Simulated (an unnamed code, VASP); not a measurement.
# Cross-check of Ga2O3 (partly crystallised Ga2O3) between VASP and the unnamed code, part 2 of 2

Aim: how closely do two programs agree when they are given the same cell, functional and k mesh? Of the first pair: The structure shown is the start of the unnamed-code relaxation below; VASP solves that cell, so the two are compared at the walk's first step.

VASP 6.6.1 and the unnamed code.

So far. Step 3 (VASP: single point, PBE, start cell, pair 1): The run ends at a pressure of -9.90 GPa, with forces up to 0.97 eV/Å.

### Step 6. VASP: single point, PBE, relaxed cell, pair 2

Level of this step: PBE; plane waves and PAW (Ga_d, O) (VASP).

The same cell, functional and mesh now go to VASP, with its own data sets.

The input, INCAR:

```
SYSTEM = Ga2O3
PREC = Accurate
ENCUT = 600
EDIFF = 1E-06
NELM = 120
ISMEAR = 0
SIGMA = 0.01
LREAL = Auto
ALGO = Normal
GGA = PE
NBANDS = 488
LORBIT = 11
LWAVE = .FALSE.
LCHARG = .FALSE.
ISIF = 2
LASPH = .TRUE.
GGA_COMPAT = .FALSE.
EFERMI = MIDGAP
NCORE = 2
```

The input, POSCAR:

```
Ga2O3
1.0
    9.8844300000      0.2753310000     -0.2279710000
    0.2753310000     10.5356270000      0.3518710000
   -0.2279710000      0.3518710000     10.0999010000
Ga O
38 57
Direct
    0.3084800000      0.3998500000      0.8771900000
    0.5296400000      0.7849800000      0.1260700000
    0.9004300000      0.9872100000      0.8151100000
    0.9583000000      0.2475500000      0.7628900000
    0.8377700000      0.9527200000      0.1285600000
    0.0956800000      0.4950700000      0.0294100000
    0.4705600000      0.3762800000      0.4029800000
    0.8481200000      0.3706600000      0.3510800000
    0.1405500000      0.5522600000      0.3840400000
    0.6973400000      0.4565000000      0.6219000000
    0.0737900000      0.7577500000      0.1137100000
    0.1751500000      0.0400200000      0.7171500000
    0.1722800000      0.3023500000      0.4942700000
    0.2796100000      0.8365300000      0.3353400000
    0.3352300000      0.5875800000      0.6144600000
    0.4866100000      0.2096500000      0.7074300000
    0.4009400000      0.1003600000      0.4404600000
    0.7627000000      0.5663300000      0.0809400000
    0.1542200000      0.0164800000      0.0252500000
    0.3625100000      0.5656400000      0.1631300000
    0.6724300000      0.3186500000      0.9196000000
    0.2609600000      0.2745300000      0.1967100000
    0.7652100000      0.1528700000      0.5263400000
    0.0358600000      0.5070700000      0.6883300000
    0.9294800000      0.2407400000      0.0948400000
    0.8369000000      0.6915700000      0.3495300000
    0.7342900000      0.7337100000      0.6296900000
    0.9505400000      0.7250100000      0.8666500000
    0.5537200000      0.6167600000      0.8743200000
    0.0128400000      0.8153800000      0.5448000000
[... 59 atom lines left out ...]
    0.9111200000      0.7964800000      0.2030700000
    0.6102700000      0.0634600000      0.4975200000
    0.6836400000      0.5938500000      0.7416300000
    0.3055500000      0.4214200000      0.0654300000
    0.7033500000      0.3315600000      0.4716300000
    0.2822500000      0.1348900000      0.0799000000
```

The input, KPOINTS:

```
Automatic mesh
0
Gamma
1 1 1
0 0 0
```

PAW data sets: Ga_d and O (PBE family, release 64).

Started as:

```bash
$ mpirun -np 8 vasp_gam
```

The program printed:

```text
[... set-up lines as in an earlier step ...]
 entering main loop
       N       E                     dE             d eps       ncg     rms          rms(c)
DAV:   1     0.263714624343E+05    0.26371E+05   -0.31208E+05  1000   0.394E+03
DAV:   2     0.633015276941E+04   -0.20041E+05   -0.19036E+05   976   0.117E+03
DAV:   3     0.400501088506E+03   -0.59297E+04   -0.55894E+04  1208   0.419E+02
DAV:   4    -0.527480281220E+03   -0.92798E+03   -0.89808E+03  1056   0.168E+02
[...]
DAV:  19    -0.557239925358E+03    0.36581E-05   -0.40299E-05  1456   0.485E-02    0.758E-03
DAV:  20    -0.557239929499E+03   -0.41407E-05   -0.53593E-05  1240   0.220E-02    0.486E-03
DAV:  21    -0.557239929058E+03    0.44070E-06   -0.33256E-06   760   0.322E-02
   1 F= -.55723993E+03 E0= -.55723993E+03  d E =0.000000E+00
```

OUTCAR, selected parts (step 6):

```text
  Total        2.1655672      2.8982703      2.6923971      0.0509563     -0.0797180     -0.1445397
  in kB        3.3068935      4.4257557      4.1113805      0.0778120     -0.1217321     -0.2207170
  external PRESSURE =       3.9480099 kB  Pullay stress =       0.0000000 kB

 POSITION                                       TOTAL-FORCE (eV/Angst)
 -----------------------------------------------------------------------------------
      2.95927      4.60626      8.92990         0.012184     -0.016188     -0.005056
      5.42258      8.46044      1.42876        -0.010832      0.026795      0.022040
      8.98623     10.93561      8.37463        -0.007259      0.009513     -0.023679
      9.36649      3.14038      7.57375         0.017099      0.035701      0.006636
      8.51388     10.31340      1.44269        -0.011816     -0.010932     -0.005409
      1.07535      5.25257      0.44943        -0.004725     -0.010210      0.012649
      4.66295      4.23570      4.09519         0.049895     -0.007916      0.014184
      8.40520      4.26218      3.48295         0.020969      0.001268      0.006428
      1.45376      5.99224      4.04105        -0.012017     -0.005856     -0.006757
[...]
6.40002      9.97802      4.18040         0.004617      0.013412     -0.006746
      4.06742      1.50924      9.67690        -0.024364     -0.018269      0.019977
      2.89020      8.46654      9.07824         0.008212      0.010693      0.009880
      5.51350      7.01067      4.08933        -0.017826      0.014636      0.020039
[...]
-----------------------------------------------------------------------------------
    total drift:                               -0.005691     -0.006067     -0.006943

  FREE ENERGIE OF THE ION-ELECTRON SYSTEM (eV)
  ---------------------------------------------------
  free  energy   TOTEN  =      -557.2399290583 eV

  energy  without entropy=     -557.2399290583  energy(sigma->0) =     -557.23992906

[... 1 part as in an earlier step ...]

[... 2 further parts left out ...]
[key lines of the parts left out:]
E-fermi :   4.4326
```

The run ends at a pressure of 0.39 GPa, with forces up to 0.052 eV/Å.

### Step 7. Side by side

What differs besides the data sets and the points named for the pairs above, as far as they apply: the cutoff is 420 eV in the unnamed code and 600 eV in VASP (PREC = Accurate, projectors in real space). Total energies have different zeros and are not compared.

The two programs side by side:

| quantity | unnamed code | VASP | difference |
| --- | --- | --- | --- |
| pressure (GPa) | 0.01 | 0.39 | -0.39 |
| gap on the k mesh (eV) | 1.556 | 1.536 | +0.020 |

The largest component of a force difference here is 51 meV/Å. A gap on the mesh is an upper bound, since the band edges may lie between its points.

### Step 8. Summary of results

- r.m.s. force difference (single point, PBE, start cell, pair 1): 4.7 % of the r.m.s. force
- r.m.s. force difference (single point, PBE, relaxed cell, pair 2): 15 meV/Å

**Reading.** The r.m.s. force difference is 4.7 % of the r.m.s. force (single point, PBE, start cell, pair 1), beyond the 3 % picked in this series as the mark of a large difference. What causes the difference of the single point, PBE, start cell, pair 1 pair stays open here. What causes the difference of the single point, PBE, relaxed cell, pair 2 pair stays open here. How closely two codes agree says nothing of how well the functional describes the real material.

[Lines on the potential files, build, host, timing and source positions are cut from VASP's logs without a mark.]

[Logs are printed without paths, hosts, clocks, repeated set-up lines and the standing remarks that a program may print on its own settings, such as how far it seeks lower states.]

[Hosts, paths, dates, database ids (printed as entryN), source tags and the programs' standing remarks are cut or masked in the printed files.]

[VASP runs that did not converge can be left out without a line of their own.]
